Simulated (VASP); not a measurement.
Level of theory: PBE GGA, VASP's PBE PAW potentials (set 64) (plane waves; VASP).

The input files of a VASP run:

**INCAR**
```
SYSTEM = Al(111) slab
PREC = Normal
ENCUT = 400
EDIFF = 1E-5
NELM = 100
ALGO = Normal
LREAL = .FALSE.
LASPH = .TRUE.
ISMEAR = 1
SIGMA = 0.1
GGA = PE
LWAVE = .TRUE.
LCHARG = .FALSE.
NELMIN = 4
LDIPOL = .TRUE.
IDIPOL = 3
DIPOL = 0.5 0.5 0.5
IBRION = 2
ISIF = 2
NSW = 50
EDIFFG = -0.03
```

**POSCAR**
```
Al(111) slab
1.0
  2.8537174417   0.0000000000   0.0000000000
 -1.4268587208   2.4713918367   0.0000000000
  0.0000000000   0.0000000000  24.2674868522
Al
4
Cart
  0.0000000000   0.0000000000   8.6386671672
  1.4268601477   0.8237964551  10.9687099173
 -0.0000014268   1.6475953816  13.2987769349
  0.0000000000   0.0000000000  15.6288196850
```

**KPOINTS**
```
Automatic mesh
0
Gamma
11 11 1
0 0 0
```

POTCAR, in this order: Al (PBE.64 set). Program: vasp_std.

The resulting files:

### OSZICAR
```
       N       E                     dE             d eps       ncg     rms          rms(c)
DAV:   1     0.290570475772E+02    0.29057E+02   -0.36099E+03   320   0.702E+02
DAV:   2    -0.127014499285E+02   -0.41758E+02   -0.38807E+02   458   0.110E+02
DAV:   3    -0.147877846213E+02   -0.20863E+01   -0.19970E+01   426   0.244E+01
DAV:   4    -0.148463288579E+02   -0.58544E-01   -0.58387E-01   460   0.512E+00
DAV:   5    -0.148485980764E+02   -0.22692E-02   -0.22676E-02   472   0.971E-01    0.293E+00
DAV:   6    -0.143633446100E+02    0.48525E+00   -0.34007E+00   348   0.742E+00    0.172E+00
DAV:   7    -0.142597529029E+02    0.10359E+00   -0.54053E-01   368   0.405E+00    0.988E-01
DAV:   8    -0.142211432381E+02    0.38610E-01   -0.13766E-01   384   0.176E+00    0.266E-01
DAV:   9    -0.142192019155E+02    0.19413E-02   -0.10911E-02   414   0.631E-01    0.148E-01
DAV:  10    -0.142173831336E+02    0.18188E-02   -0.23400E-03   426   0.271E-01    0.719E-02
DAV:  11    -0.142173654042E+02    0.17729E-04   -0.72287E-04   406   0.144E-01    0.319E-02
DAV:  12    -0.142175627400E+02   -0.19734E-03   -0.34280E-04   350   0.877E-02    0.212E-02
DAV:  13    -0.142180384342E+02   -0.47569E-03   -0.25946E-04   364   0.760E-02    0.102E-02
DAV:  14    -0.142183177344E+02   -0.27930E-03   -0.45341E-05   336   0.375E-02    0.966E-03
DAV:  15    -0.142183466605E+02   -0.28926E-04   -0.83896E-06   296   0.153E-02    0.607E-03
DAV:  16    -0.142184048794E+02   -0.58219E-04   -0.55164E-06   280   0.103E-02    0.318E-03
DAV:  17    -0.142183961014E+02    0.87780E-05   -0.91898E-06   290   0.733E-03
   1 F= -.14218396E+02 E0= -.14217268E+02  d E =-.142184E+02
       N       E                     dE             d eps       ncg     rms          rms(c)
DAV:   1    -0.142193556584E+02   -0.95078E-03   -0.53561E-03   364   0.517E-01    0.303E-02
DAV:   2    -0.142193449456E+02    0.10713E-04   -0.45091E-04   366   0.141E-01    0.133E-02
DAV:   3    -0.142193450119E+02   -0.66383E-07   -0.36861E-05   382   0.441E-02    0.663E-03
DAV:   4    -0.142193482211E+02   -0.32091E-05   -0.40191E-06   254   0.171E-02
   2 F= -.14219348E+02 E0= -.14218423E+02  d E =-.952120E-03
       N       E                     dE             d eps       ncg     rms          rms(c)
DAV:   1    -0.142216058270E+02   -0.22608E-02   -0.47050E-02   350   0.155E+00    0.807E-02
DAV:   2    -0.142216037702E+02    0.20568E-05   -0.27735E-03   364   0.383E-01    0.384E-02
DAV:   3    -0.142216140139E+02   -0.10244E-04   -0.17466E-04   440   0.102E-01    0.255E-02
DAV:   4    -0.142216163566E+02   -0.23427E-05   -0.10237E-05   240   0.278E-02
   3 F= -.14221616E+02 E0= -.14221065E+02  d E =-.322026E-02
       N       E                     dE             d eps       ncg     rms          rms(c)
DAV:   1    -0.142230170252E+02   -0.14030E-02   -0.18720E-01   350   0.308E+00    0.160E-01
DAV:   2    -0.142232646062E+02   -0.24758E-03   -0.92528E-03   368   0.736E-01    0.731E-02
DAV:   3    -0.142233046510E+02   -0.40045E-04   -0.57105E-04   448   0.182E-01    0.509E-02
DAV:   4    -0.142233098005E+02   -0.51495E-05   -0.30295E-05   302   0.436E-02
   4 F= -.14223310E+02 E0= -.14222686E+02  d E =-.491370E-02
       N       E                     dE             d eps       ncg     rms          rms(c)
DAV:   1    -0.142241597788E+02   -0.85513E-03   -0.11709E-02   330   0.693E-01    0.295E-02
DAV:   2    -0.142241497312E+02    0.10048E-04   -0.45679E-04   376   0.159E-01    0.120E-02
DAV:   3    -0.142241496248E+02    0.10647E-06   -0.30088E-05   316   0.397E-02    0.740E-03
DAV:   4    -0.142241513652E+02   -0.17404E-05   -0.31355E-06   218   0.153E-02
   5 F= -.14224151E+02 E0= -.14223500E+02  d E =-.841565E-03
       N       E                     dE             d eps       ncg     rms          rms(c)
DAV:   1    -0.142256183841E+02   -0.14688E-02   -0.10417E-01   324   0.209E+00    0.847E-02
DAV:   2    -0.142255218539E+02    0.96530E-04   -0.40997E-03   374   0.472E-01    0.337E-02
DAV:   3    -0.142255173179E+02    0.45361E-05   -0.28904E-04   456   0.116E-01    0.232E-02
DAV:   4    -0.142255213294E+02   -0.40115E-05   -0.12365E-05   252   0.300E-02
   6 F= -.14225521E+02 E0= -.14224743E+02  d E =-.221153E-02
       N       E                     dE             d eps       ncg     rms          rms(c)
DAV:   1    -0.142256689563E+02   -0.15164E-03   -0.15971E-02   324   0.815E-01    0.338E-02
DAV:   2    -0.142256516244E+02    0.17332E-04   -0.62937E-04   384   0.185E-01    0.135E-02
DAV:   3    -0.142256516942E+02   -0.69731E-07   -0.41905E-05   384   0.449E-02    0.866E-03
DAV:   4    -0.142256537782E+02   -0.20840E-05   -0.30145E-06   224   0.147E-02
   7 F= -.14225654E+02 E0= -.14224856E+02  d E =-.234398E-02
```

**OUTCAR**
```
------------------------ aborting loop because EDIFF is reached ----------------------------------------
  FORCE on cell =-STRESS in cart. coord.  units (eV):
  Direction    XX          YY          ZZ          XY          YZ          ZX
  --------------------------------------------------------------------------------------
  Total       -1.5224846     -1.5224846     -0.0431710     -0.0000000      0.0000000      0.0000000
  in kB      -14.2523376    -14.2523381     -0.4041343     -0.0000000      0.0000000      0.0000000
  external PRESSURE =      -9.6362700 kB  Pullay stress =       0.0000000 kB
  volume of cell :      171.15
      direct lattice vectors                 reciprocal lattice vectors
     2.853717442  0.000000000  0.000000000     0.350420117  0.202315146  0.000000000
    -1.426858721  2.471391837  0.000000000     0.000000000  0.404630292  0.000000000
     0.000000000  0.000000000 24.267486852     0.000000000  0.000000000  0.041207398
 POSITION                                       TOTAL-FORCE (eV/Angst)
 -----------------------------------------------------------------------------------
     -0.00000      0.00000      8.56839        -0.000000      0.000000     -0.002018
      1.42686      0.82380     10.93858        -0.000000      0.000000      0.021268
     -0.00000      1.64760     13.32891         0.000000     -0.000000     -0.021268
      0.00000      0.00000     15.69910         0.000000     -0.000000      0.002018
 -----------------------------------------------------------------------------------
    total drift:                               -0.000000      0.000000      0.000000
  FREE ENERGIE OF THE ION-ELECTRON SYSTEM (eV)
  ---------------------------------------------------
  free  energy   TOTEN  =       -14.2256537782 eV

  energy  without entropy=      -14.2232617423  energy(sigma->0) =      -14.22485643

 reached required accuracy - stopping structural energy minimisation
```
(Selected blocks of OUTCAR.)

### CONTCAR
```
Al(111) slab
   1.00000000000000
     2.8537174417000002    0.0000000000000000    0.0000000000000000
    -1.4268587208000001    2.4713918367000001    0.0000000000000000
     0.0000000000000000    0.0000000000000000   24.2674868522000011
  Al
     4
Direct
     0.0000000000000000    0.0000000000000000    0.3530808843549271
     0.6666669999999968    0.3333330000000032    0.4507503019923673
     0.3333330000000032    0.6666669999999968    0.5492496980076328
     0.0000000000000000    0.0000000000000000    0.6469191156450729
```

The cell is a thin slab with vacuum, built from Al (fcc): (111) face.
